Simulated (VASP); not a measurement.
OSZICAR of a VASP run on CoAs3 (sg204):

File OSZICAR:
```
       N       E                     dE             d eps       ncg     rms          rms(c)
DAV:   1     0.643417382057E+03    0.64342E+03   -0.32824E+04  2772   0.119E+03
DAV:   2    -0.236932156814E+02   -0.66711E+03   -0.63712E+03  2884   0.311E+02
DAV:   3    -0.101084501923E+03   -0.77391E+02   -0.73358E+02  3416   0.117E+02
DAV:   4    -0.105187296912E+03   -0.41028E+01   -0.40385E+01  3448   0.269E+01
DAV:   5    -0.105347503638E+03   -0.16021E+00   -0.15983E+00  3709   0.499E+00    0.363E+01
DAV:   6    -0.129969159645E+03   -0.24622E+02   -0.14770E+02  3748   0.139E+02    0.472E+01
DAV:   7    -0.102683124050E+03    0.27286E+02   -0.72347E+01  3556   0.118E+02    0.697E+00
DAV:   8    -0.103996506112E+03   -0.13134E+01   -0.17883E+01  3840   0.156E+01    0.729E+00
DAV:   9    -0.103519334660E+03    0.47717E+00   -0.18754E+00  3789   0.160E+01    0.237E+00
DAV:  10    -0.103498490972E+03    0.20844E-01   -0.15385E-01  3329   0.207E+00    0.159E+00
DAV:  11    -0.103489427721E+03    0.90633E-02   -0.13352E-02  3833   0.533E-01    0.988E-01
DAV:  12    -0.103485098906E+03    0.43288E-02   -0.52652E-03  4281   0.766E-01    0.496E-01
DAV:  13    -0.103484941138E+03    0.15777E-03   -0.20154E-03  4129   0.260E-01    0.174E-01
DAV:  14    -0.103484945498E+03   -0.43600E-05   -0.79141E-05  3224   0.533E-02    0.795E-02
DAV:  15    -0.103484941057E+03    0.44407E-05   -0.17550E-05  3936   0.280E-02    0.253E-02
DAV:  16    -0.103484939762E+03    0.12948E-05   -0.99861E-06  3952   0.251E-02    0.541E-03
DAV:  17    -0.103484939970E+03   -0.20739E-06   -0.16586E-06  2049   0.768E-03
   1 F= -.10348494E+03 E0= -.10348569E+03  d E =-.103485E+03  mag=    -0.0000
       N       E                     dE             d eps       ncg     rms          rms(c)
DAV:   1    -0.103513920274E+03   -0.28981E-01   -0.35319E-01  3294   0.522E+00    0.159E+00
DAV:   2    -0.103656760951E+03   -0.14284E+00   -0.73629E-01  3888   0.114E+01    0.359E+00
DAV:   3    -0.103484086367E+03    0.17267E+00   -0.41724E-01  3709   0.923E+00    0.284E-01
DAV:   4    -0.103487578013E+03   -0.34916E-02   -0.54438E-02  3365   0.730E-01    0.406E-01
DAV:   5    -0.103485468483E+03    0.21095E-02   -0.41461E-03  4048   0.768E-01    0.986E-02
DAV:   6    -0.103485428065E+03    0.40418E-04   -0.83366E-04  3840   0.116E-01    0.440E-02
DAV:   7    -0.103485404027E+03    0.24038E-04   -0.33333E-05  4189   0.528E-02    0.106E-02
DAV:   8    -0.103485405431E+03   -0.14048E-05   -0.18297E-05  3080   0.230E-02    0.531E-03
DAV:   9    -0.103485405300E+03    0.13114E-06   -0.57477E-07  1820   0.476E-03
   2 F= -.10348541E+03 E0= -.10348613E+03  d E =-.465330E-03  mag=    -0.0000
       N       E                     dE             d eps       ncg     rms          rms(c)
DAV:   1    -0.103491464772E+03   -0.60593E-02   -0.66766E-02  3280   0.228E+00    0.689E-01
DAV:   2    -0.103518822448E+03   -0.27358E-01   -0.14330E-01  3841   0.497E+00    0.159E+00
DAV:   3    -0.103485967805E+03    0.32855E-01   -0.79128E-02  3717   0.392E+00    0.140E-01
DAV:   4    -0.103486347177E+03   -0.37937E-03   -0.79374E-03  3113   0.265E-01    0.143E-01
DAV:   5    -0.103486066606E+03    0.28057E-03   -0.63003E-04  4016   0.294E-01    0.328E-02
DAV:   6    -0.103486063592E+03    0.30142E-05   -0.11293E-04  3128   0.389E-02    0.177E-02
DAV:   7    -0.103486059630E+03    0.39617E-05   -0.50563E-06  3317   0.193E-02    0.496E-03
DAV:   8    -0.103486059843E+03   -0.21280E-06   -0.26283E-06  2336   0.967E-03
   3 F= -.10348606E+03 E0= -.10348679E+03  d E =-.111987E-02  mag=     0.0000
       N       E                     dE             d eps       ncg     rms          rms(c)
DAV:   1    -0.103486271451E+03   -0.21182E-03   -0.95179E-03  2844   0.383E-01    0.669E-02
DAV:   2    -0.103486584840E+03   -0.31339E-03   -0.19963E-03  4104   0.499E-01    0.155E-01
DAV:   3    -0.103486294872E+03    0.28997E-03   -0.75465E-04  3754   0.376E-01    0.177E-02
DAV:   4    -0.103486300107E+03   -0.52349E-05   -0.70023E-05  3155   0.313E-02    0.146E-02
DAV:   5    -0.103486299076E+03    0.10303E-05   -0.53168E-06  3226   0.293E-02    0.760E-03
DAV:   6    -0.103486298618E+03    0.45846E-06   -0.21491E-06  1876   0.136E-02
   4 F= -.10348630E+03 E0= -.10348705E+03  d E =-.238775E-03  mag=    -0.0000
```

Question: Which electronic solver shows in the log?

Answer: It is blocked Davidson (ALGO = Normal, or the opening steps of other solvers). The INCAR had ALGO = Normal.

Question: How was spin treated?

Answer: Collinear spin (ISPIN = 2): the summary line carries one mag value, 0.00 μB in the cell.

Question: Can the final energy be trusted as converged?

Answer: Self-consistency was reached. It stopped with EDIFF = 1E-6, NELM = 100, NSW = 60 and EDIFFG = -0.02 after 4 ionic steps (LDA (Ceperley-Alder, Perdew-Zunger), plane waves, VASP's LDA PAW potentials (set 64)).

The compound is CoAs3 in the sg204 structure. This run relaxes it. Symmetry was kept, so distortions that lower it aren't found. The start is the result of an earlier pass.
